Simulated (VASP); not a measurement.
# ScCd (Pm-3m) in VASP: relaxation of cell and atoms with PBEsol

Aim: the relaxation of cell and atoms of ScCd with PBEsol.

Everything below comes from runs of VASP 6.6.1. Logs are shortened: lines on timing, memory, paths and dates and some standing lists are left out, and cuts for length are marked.

## (1) The cell of the first run

The structure is cubic, space group Pm-3m (No. 221). The conventional cell has a = 3.600 Å, b = 3.600 Å, c = 3.600 Å, α = 90.00°, β = 90.00°, γ = 90.00°. Sc (site symmetry m-3m) has 8 Cd at 3.12 Å and 6 Sc at 3.60 Å within 4.1 Å. Cd (site symmetry m-3m) has 8 Sc at 3.12 Å and 6 Cd at 3.60 Å within 4.1 Å.

## (2) Relaxation of cell and atoms, PBEsol

INCAR reads:

```
SYSTEM = ScCd
PREC = Accurate
ENCUT = 500
EDIFF = 1E-7
ISMEAR = -1
SIGMA = 0.05
LREAL = .FALSE.
LASPH = .TRUE.
NELM = 120
ALGO = Normal
ISIF = 3
LWAVE = .FALSE.
LCHARG = .FALSE.
GGA = PS
IBRION = 2
NSW = 50
EDIFFG = -0.02
GGA_COMPAT = .FALSE.
NELMIN = 4
```

KPOINTS reads:

```
Automatic mesh
0
G
  11 11 11
  0 0 0
```

POSCAR reads:

```
ScCd
1.0
    3.6000000000      0.0000000000      0.0000000000
    0.0000000000      3.6000000000      0.0000000000
    0.0000000000      0.0000000000      3.6000000000
Sc Cd
1 1
Direct
    0.0000000000      0.0000000000      0.0000000000
    0.5000000000      0.5000000000      0.5000000000
```

Potentials or basis: VASP PAW PBE potentials, release 64 (Sc_sv, Cd).

The run is started by

```bash
$ cat potpaw_PBE.64/Sc_sv/POTCAR potpaw_PBE.64/Cd/POTCAR > POTCAR
$ mpirun -np 1 vasp_std > vasp.out
```

OUTCAR:

```text
SYSTEM = ScCd
   PREC = Accurate
   ENCUT = 500
   EDIFF = 1E-7
   ISMEAR = -1
   LREAL = .FALSE.
   LASPH = .TRUE.
   NELM = 120
   ISIF = 3
   GGA = PS
   IBRION = 2
   NSW = 50
   EDIFFG = -0.02
   NELMIN = 4

 ion  position               nearest neighbor table
   1  0.000  0.000  0.000-   2 3.12   2 3.12   2 3.12   2 3.12   2 3.12   2 3.12   2 3.12   2 3.12

   2  0.500  0.500  0.500-   1 3.12   1 3.12   1 3.12   1 3.12   1 3.12   1 3.12   1 3.12   1 3.12

  LATTYP: Found a simple cubic cell.
 ALAT       =     3.6000000000

  Lattice vectors:

 A1 = (   3.6000000000,   0.0000000000,   0.0000000000)
 A2 = (   0.0000000000,   3.6000000000,   0.0000000000)
 A3 = (   0.0000000000,   0.0000000000,   3.6000000000)

Analysis of symmetry for initial positions (statically):
=====================================================================
 Subroutine PRICEL returns:
 Original cell was already a primitive cell.

 Routine SETGRP: Setting up the symmetry group for a
 simple cubic supercell.

 Subroutine GETGRP returns: Found 48 space group operations
 (whereof 48 operations were pure point group operations)
 out of a pool of 48 trial point group operations.

The static configuration has the point symmetry O_h .

Analysis of symmetry for dynamics (positions and initial velocities):
=====================================================================
 Subroutine PRICEL returns:
 Original cell was already a primitive cell.

 Routine SETGRP: Setting up the symmetry group for a
 simple cubic supercell.

 Subroutine GETGRP returns: Found 48 space group operations
 (whereof 48 operations were pure point group operations)
 out of a pool of 48 trial point group operations.

The dynamic configuration has the point symmetry O_h .

 Subroutine INISYM returns: Found 48 space group operations
 (whereof 48 operations are pure point group operations),
 and found     1 'primitive' translations

----------------------------------------------------------------------------------------

                                     Primitive cell

  volume of cell :      46.6560

  direct lattice vectors                    reciprocal lattice vectors
     3.600000000  0.000000000  0.000000000     0.277777778  0.000000000  0.000000000
     0.000000000  3.600000000  0.000000000     0.000000000  0.277777778  0.000000000
     0.000000000  0.000000000  3.600000000     0.000000000  0.000000000  0.277777778

  length of vectors
     3.600000000  3.600000000  3.600000000     0.277777778  0.277777778  0.277777778

  position of ions in fractional coordinates (direct lattice)
     0.000000000  0.000000000  0.000000000
     0.500000000  0.500000000  0.500000000

  ion indices of the primitive-cell ions
   primitive index   ion index
                 1           1
                 2           2

----------------------------------------------------------------------------------------

 KPOINTS: Automatic mesh

Automatic generation of k-mesh.
 Grid dimensions read from file:
 generate k-points for:   11   11   11

 Generating k-lattice:

  Cartesian coordinates                     Fractional coordinates (reciprocal lattice)
     0.025252525  0.000000000  0.000000000     0.090909091  0.000000000  0.000000000
     0.000000000  0.025252525  0.000000000     0.000000000  0.090909091  0.000000000
     0.000000000  0.000000000  0.025252525     0.000000000  0.000000000  0.090909091

  Length of vectors
     0.025252525  0.025252525  0.025252525

  Shift w.r.t. Gamma in fractional coordinates (k-lattice)
     0.000000000  0.000000000  0.000000000

 Subroutine IBZKPT returns following result:
 ===========================================

 Found     56 irreducible k-points:

 Following reciprocal coordinates:
            Coordinates               Weight
  0.000000  0.000000  0.000000      1.000000
  0.090909  0.000000  0.000000      6.000000
  0.181818  0.000000  0.000000      6.000000
  0.272727  0.000000  0.000000      6.000000
  0.363636  0.000000  0.000000      6.000000
  0.454545  0.000000  0.000000      6.000000
[... 16 lines left out ...]
  0.181818  0.090909  0.090909     24.000000
  0.272727  0.090909  0.090909     24.000000
 [... further k-points ...]
   k-points           NKPTS =     56   k-points in BZ     NKDIM =     56   number of bands    NBANDS=     15
   number of dos      NEDOS =    301   number of ions     NIONS =      2
   total plane-waves  NPLWV =  21952
   dimension x,y,z NGX =    28 NGY =   28 NGZ =   28
   dimension x,y,z NGXF=    56 NGYF=   56 NGZF=   56
   ions per type =               1   1
   NGX,Y,Z   is equivalent  to a cutoff of  12.93, 12.93, 12.93 a.u.
   NGXF,Y,Z  is equivalent  to a cutoff of  25.86, 25.86, 25.86 a.u.
 SYSTEM =  ScCd
   PREC   = accura    normal or accurate (medium, high low for compatibility)
   ISTART =      0    job   : 0-new  1-cont  2-samecut
   ICHARG =      2    charge: 1-file 2-atom 10-const
   ISPIN  =      1    spin polarized calculation?
   LNONCOLLINEAR =      F non collinear calculations
   LSORBIT =      F    spin-orbit coupling
   LASPH  =      T    aspherical Exc in radial PAW
   ENCUT  =  500.0 eV  36.75 Ry    6.06 a.u.   6.56  6.56  6.56*2*pi/ulx,y,z
   NELM   =    120;   NELMIN=  4; NELMDL= -5     # of ELM steps
   EDIFF  = 0.1E-06   stopping-criterion for ELM
   LREAL  =      F    real-space projection
   EDIFFG = -.2E-01   stopping-criterion for IOM
   NSW    =     50    number of steps for IOM
   IBRION =      2    ionic relax: 0-MD 1-quasi-New 2-CG
   NFREE  =      1    steps in history (QN), initial steepest desc. (CG)
   ISIF   =      3    stress and relaxation
   ISYM   =      2    0-nonsym 1-usesym 2-fastsym
   POTIM  = 0.5000    time-step for ionic-motion
   TEBEG  =    0.0;   TEEND  =   0.0 temperature during run
   PSTRESS=    0.0 pullay stress
   NELECT =      23.0000    total number of electrons
   NUPDOWN=      -1.0000    fix difference up-down
   EMIN   =  10.00;   EMAX   =-10.00  energy-range for DOS
   EFERMI =   0.00;   METHOD = LEGACY
   ISMEAR =    -1;   SIGMA  =   0.05  broadening in eV -4-tet -1-fermi 0-gaus
   EFERMI_NEDOS =   21; number of points for ismear=-14 and -15
   IALGO  =     38    algorithm
   IMIX   =      4    mixing-type and parameters
     AMIX     =   0.40;   BMIX     =  1.00
     AMIX_MAG =   1.60;   BMIX_MAG =  1.00
  volume/ion in A,a.u.               =      23.33       157.43
  Fermi-wavevector in a.u.,A,eV,Ry     =   1.293247  2.443883 22.755592  1.672489
  Thomas-Fermi vector in A             =   2.424905
   LORBIT       =      0    0 simple, 1 ext, 2 COOP (PROOUT), +10 PAW based schemes
   GGA     = PS    functional components
   LHFCALC =     F    Hartree Fock is set to
   AEXX    =    0.0000 exact exchange contribution
   IVDW    =     0    specifies the selected vdW correction
   LEPSILON=     F    determine dielectric tensor
   LRPA    =     F    only Hartree local field effects (RPA)
 conjugate gradient relaxation of ions
 non-spin polarized calculation
  energy-cutoff  :      500.00
  volume of cell :       46.66
 maximum number of plane-waves:      1213
 NGX is ok and might be reduce to    28
   NGX = 13   NGY = 13   NGZ = 13

--------------------------------------- Ionic step        1  -------------------------------------------

 number of electron      22.9999986 magnetization

 Free energy of the ion-electron system (eV)
  ---------------------------------------------------
  ext. energy  EPLUGINS =         0.00000000
  ---------------------------------------------------
  free energy    TOTEN  =        -8.39616880 eV

  energy without entropy =       -8.37921500  energy(sigma->0) =       -8.38769190

------------------------ aborting loop because EDIFF is reached ----------------------------------------

  FORCE on cell =-STRESS in cart. coord.  units (eV):
  Direction    XX          YY          ZZ          XY          YZ          ZX
  --------------------------------------------------------------------------------------
  -------------------------------------------------------------------------------------
  Total       -1.6977506     -1.6977506     -1.6977506      0.0000000      0.0000000     -0.0000000
  in kB      -58.3011285    -58.3011285    -58.3011285      0.0000000      0.0000000     -0.0000000
  external PRESSURE =     -58.3011285 kB  Pullay stress =       0.0000000 kB

 VOLUME and BASIS-vectors are now :
 -----------------------------------------------------------------------------
  energy-cutoff  :      500.00
  volume of cell :       46.66
      direct lattice vectors                 reciprocal lattice vectors
     3.600000000  0.000000000  0.000000000     0.277777778  0.000000000  0.000000000
     0.000000000  3.600000000  0.000000000     0.000000000  0.277777778  0.000000000
     0.000000000  0.000000000  3.600000000     0.000000000  0.000000000  0.277777778
[... 37 lines left out ...]
 POSITION                                       TOTAL-FORCE (eV/Angst)
 -----------------------------------------------------------------------------------
      0.00000      0.00000      0.00000        -0.000000     -0.000000      0.000000
      1.72629      1.72629      1.72629         0.000000      0.000000      0.000000
 -----------------------------------------------------------------------------------
    total drift:                                0.000000      0.000000      0.000000

  FREE ENERGIE OF THE ION-ELECTRON SYSTEM (eV)
  ---------------------------------------------------
  free  energy   TOTEN  =        -8.4712506460 eV

  energy  without entropy=       -8.4550866457  energy(sigma->0) =       -8.46316865

--------------------------------------- Ionic step        3  -------------------------------------------

 number of electron      23.0000012 magnetization

 Free energy of the ion-electron system (eV)
  ---------------------------------------------------
  ext. energy  EPLUGINS =         0.00000000
  ---------------------------------------------------
  free energy    TOTEN  =        -8.48052146 eV

  energy without entropy =       -8.46432460  energy(sigma->0) =       -8.47242303

 E-fermi :   3.7188     XC(G=0): -10.9771

 val. band max:        3.6990409160   @ k =   0.1818   0.1818   0.0000
 cond. band min:       3.7443559865   @ k =   0.1818   0.1818   0.0909
 fundamental gap:      0.0453150705
 Fermi energy:         3.7188032935

 k-point     1 :       0.0000    0.0000    0.0000
  band No.  band energies     occupation
      1     -45.9912      2.00000
      2     -24.6544      2.00000
      3     -24.6544      2.00000
      4     -24.6544      2.00000
      5      -5.1574      2.00000
      6      -5.1574      2.00000
      7      -4.6858      2.00000
      8      -4.6858      2.00000
      9      -4.6858      2.00000
     10      -3.7682      2.00000
     11       3.8865      0.06752
     12       3.8865      0.06752
     13       6.2444      0.00000
     14       6.2444      0.00000
     15       6.2444      0.00000
[... 397 lines left out ...]
 k-point    24 :       0.2727    0.0909    0.0909
  band No.  band energies     occupation
      1     -45.9845      2.00000
      2     -24.7220      2.00000
      3     -24.6581      2.00000
      4     -24.6575      2.00000
      5      -5.0528      2.00000
      6      -4.9036      2.00000
      7      -4.7966      2.00000
      8      -4.7772      2.00000
      9      -4.6916      2.00000
     10      -2.4701      2.00000
     11       2.9210      2.00000
     12       3.9138      0.03970
     13       5.0329      0.00000
     14       5.0840      0.00000
     15       6.0330      0.00000

 [... further k-points ...]

------------------------ aborting loop because EDIFF is reached ----------------------------------------

  FORCE on cell =-STRESS in cart. coord.  units (eV):
  Direction    XX          YY          ZZ          XY          YZ          ZX
  --------------------------------------------------------------------------------------
  -------------------------------------------------------------------------------------
  Total        0.0029321      0.0029321      0.0029321     -0.0000000     -0.0000000     -0.0000000
  in kB        0.1107864      0.1107864      0.1107864     -0.0000000     -0.0000000     -0.0000000
  external PRESSURE =       0.1107864 kB  Pullay stress =       0.0000000 kB

 VOLUME and BASIS-vectors are now :
 -----------------------------------------------------------------------------
  energy-cutoff  :      500.00
  volume of cell :       42.40
      direct lattice vectors                 reciprocal lattice vectors
     3.487141102 -0.000000000 -0.000000000     0.286767862  0.000000000 -0.000000000
     0.000000000  3.487141102  0.000000000     0.000000000  0.286767862 -0.000000000
     0.000000000  0.000000000  3.487141102     0.000000000 -0.000000000  0.286767862

 POSITION                                       TOTAL-FORCE (eV/Angst)
 -----------------------------------------------------------------------------------
      0.00000      0.00000      0.00000        -0.000000     -0.000000      0.000000
      1.74357      1.74357      1.74357         0.000000      0.000000      0.000000
 -----------------------------------------------------------------------------------
    total drift:                                0.000000      0.000000      0.000000

  FREE ENERGIE OF THE ION-ELECTRON SYSTEM (eV)
  ---------------------------------------------------
  free  energy   TOTEN  =        -8.4805214603 eV

  energy  without entropy=       -8.4643245979  energy(sigma->0) =       -8.47242303

 reached required accuracy - stopping structural energy minimisation
```

Wall time 1.8 min (1 thread of Intel Xeon 8481C, shared host); peak memory 0.19 GiB.

What came out:

| Property | Result |
| --- | --- |
| Free energy | -8.4805 eV |
| Relaxed volume | 21.20 Å³/atom |
| Relaxed cell | a = 3.487 Å, b = 3.487 Å, c = 3.487 Å, α = 90.00°, β = 90.00°, γ = 90.00° |
| Space group after relaxing (to 0.1 Å) | Pm-3m (No. 221) |
| Energy gained by relaxing | 42.2 meV/atom |
| Ionic steps | 3 |
| Pressure after relaxing | 0.0 GPa |
| Band gap on the k mesh | zero (an odd number of electrons rules out a gap without spin polarisation) |

The path:
```csv
step,energy change (eV),largest force (eV/Å),pressure (GPa),volume (Å³)
1,0.0000,0.0000,-5.83,46.66
2,-0.0751,0.0000,2.44,41.16
3,-0.0844,0.0000,0.01,42.40
```

Final structure:
```yaml
crystal:
  lattice:
    - [3.48714, 0.00000, 0.00000]
    - [0.00000, 3.48714, 0.00000]
    - [0.00000, 0.00000, 3.48714]
  atoms:
    - { symbol: Sc, position: [0.00000, 0.00000, 0.00000] }
    - { symbol: Cd, position: [0.50000, 0.50000, 0.50000] }
```

Caveat: the PAW data sets were made with another functional, which shifts forces and pressure a little.

The gap in the log of VASP goes by the Fermi energy; the results here count the filled bands.